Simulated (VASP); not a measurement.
Output of a VASP run:

File OSZICAR:
```
       N       E                     dE             d eps       ncg     rms          rms(c)
DAV:   1     0.826825079230E+03    0.82683E+03   -0.42754E+04  2056   0.148E+03
DAV:   2    -0.114298001468E+03   -0.94112E+03   -0.92497E+03  2382   0.620E+02
DAV:   3    -0.202020156784E+03   -0.87722E+02   -0.86051E+02  3440   0.126E+02
DAV:   4    -0.209804400479E+03   -0.77842E+01   -0.76727E+01  3504   0.337E+01
DAV:   5    -0.210445297732E+03   -0.64090E+00   -0.63769E+00  3384   0.939E+00    0.283E+01
DAV:   6    -0.175568671910E+03    0.34877E+02   -0.22424E+01  3072   0.339E+01    0.569E+00
DAV:   7    -0.165047051604E+03    0.10522E+02   -0.46419E+00  2352   0.112E+01    0.308E+00
DAV:   8    -0.172193769031E+03   -0.71467E+01   -0.38916E+00  2344   0.985E+00    0.167E+00
DAV:   9    -0.170002279445E+03    0.21915E+01   -0.61691E-01  2488   0.513E+00    0.981E-01
DAV:  10    -0.169207954684E+03    0.79432E+00   -0.26691E-01  3000   0.207E+00    0.718E-01
DAV:  11    -0.169655962377E+03   -0.44801E+00   -0.72285E-02  2432   0.188E+00    0.570E-01
DAV:  12    -0.169741098328E+03   -0.85136E-01   -0.17070E-02  2440   0.801E-01    0.267E-01
DAV:  13    -0.169893725847E+03   -0.15263E+00   -0.68753E-02  2240   0.166E+00    0.149E-01
DAV:  14    -0.169882040621E+03    0.11685E-01   -0.13425E-02  2336   0.709E-01    0.939E-02
DAV:  15    -0.169881338583E+03    0.70204E-03   -0.16703E-03  3856   0.199E-01    0.147E-01
DAV:  16    -0.169883485613E+03   -0.21470E-02   -0.47982E-04  2368   0.135E-01    0.175E-01
DAV:  17    -0.169883378724E+03    0.10689E-03   -0.21659E-05  2728   0.213E-02    0.168E-01
DAV:  18    -0.169885332449E+03   -0.19537E-02   -0.83456E-04  2240   0.189E-01    0.219E-01
DAV:  19    -0.169885397561E+03   -0.65112E-04   -0.22111E-04  2576   0.786E-02    0.184E-01
DAV:  20    -0.169885327891E+03    0.69671E-04   -0.84332E-05  2592   0.271E-02    0.148E-01
DAV:  21    -0.169885286715E+03    0.41175E-04   -0.31523E-05  2328   0.194E-02    0.114E-01
DAV:  22    -0.169885217726E+03    0.68989E-04   -0.79359E-05  2560   0.323E-02    0.530E-02
DAV:  23    -0.169885217025E+03    0.70113E-06   -0.88262E-05  2656   0.329E-02    0.170E-02
DAV:  24    -0.169885217949E+03   -0.92404E-06   -0.89496E-06  2336   0.146E-02
   1 F= -.16988522E+03 E0= -.16988433E+03  d E =-.169885E+03
```

OUTCAR:
```
------------------------ aborting loop because EDIFF is reached ----------------------------------------
  FORCE on cell =-STRESS in cart. coord.  units (eV):
  Direction    XX          YY          ZZ          XY          YZ          ZX
  --------------------------------------------------------------------------------------
  Total       -0.0498076     -0.0498076     -0.0498076     -0.0000000     -0.0000000     -0.0000000
  in kB       -0.6039588     -0.6039588     -0.6039588     -0.0000000     -0.0000000     -0.0000000
  external PRESSURE =      -0.6039588 kB  Pullay stress =       0.0000000 kB
  volume of cell :      132.13
      direct lattice vectors                 reciprocal lattice vectors
     5.093304434  0.000000000  0.000000000     0.196336193  0.000000000  0.000000000
     0.000000000  5.093304434  0.000000000     0.000000000  0.196336193  0.000000000
     0.000000000  0.000000000  5.093304434     0.000000000  0.000000000  0.196336193
 POSITION                                       TOTAL-FORCE (eV/Angst)
 -----------------------------------------------------------------------------------
      0.00000      2.54665      3.81998         0.000000      0.000000     -0.000000
      0.00000      2.54665      1.27333         0.000000      0.000000      0.000000
      3.81998      0.00000      2.54665        -0.000000     -0.000000      0.000000
      1.27333      0.00000      2.54665         0.000000     -0.000000     -0.000000
      2.54665      3.81998      0.00000        -0.000000     -0.000000     -0.000000
      2.54665      1.27333      0.00000        -0.000000      0.000000     -0.000000
      2.54665      2.54665      2.54665         0.000000      0.000000      0.000000
      0.00000      0.00000      0.00000         0.000000      0.000000      0.000000
 -----------------------------------------------------------------------------------
    total drift:                                0.000000      0.000000     -0.000000
  FREE ENERGIE OF THE ION-ELECTRON SYSTEM (eV)
  ---------------------------------------------------
  free  energy   TOTEN  =      -169.8852179493 eV

  energy  without entropy=     -169.8825496610  energy(sigma->0) =     -169.88432852

 reached required accuracy - stopping structural energy minimisation
```
(Selected blocks of OUTCAR.)

POSCAR:
```
Nb3Si
1
    5.0933044335    -0.0000000000     0.0000000000
    0.0000000000     5.0933044335     0.0000000000
   -0.0000000000    -0.0000000000     5.0933044335
Nb Si
6 2
Direct
  0.0000000000   0.5000000000   0.7500000000
  0.0000000000   0.5000000000   0.2500000000
  0.7500000000   0.0000000000   0.5000000000
  0.2500000000   0.0000000000   0.5000000000
  0.5000000000   0.7500000000   0.0000000000
  0.5000000000   0.2500000000   0.0000000000
  0.5000000000   0.5000000000   0.5000000000
  0.0000000000   0.0000000000   0.0000000000
```

Problem. Reconstruct the remaining input files.

Solution. This is not unique; one that fits is the input of the run itself, r2SCAN meta-GGA, plane waves, VASP's PBE PAW potentials (set 64).

**KPOINTS**
```
Automatic mesh
0
Gamma
6 6 6
0 0 0
```

**INCAR**
```
SYSTEM  =  Nb3Si
PREC  =  Accurate; ENCUT  =  400; LREAL  =  F
LASPH  =  T
EDIFF  =  1E-6; NELM  =  100; ALGO  =  Normal
LMAXMIX  =  4; LMIXTAU  =  T
ISMEAR  =  1; SIGMA  =  0.1
METAGGA  =  R2SCAN
IBRION  =  2; NSW  =  60; ISIF  =  3
EDIFFG  =  -0.02
LWAVE  =  F; LCHARG  =  F
```

POTCAR, in this order: Nb_sv Si (PBE.64 set). Program: vasp_std.

The structure comes from a computed database's Nb3Si entry (Pm-3n); how it stands against other phases isn't given here. It was relaxed first. The start is the result of an earlier pass.
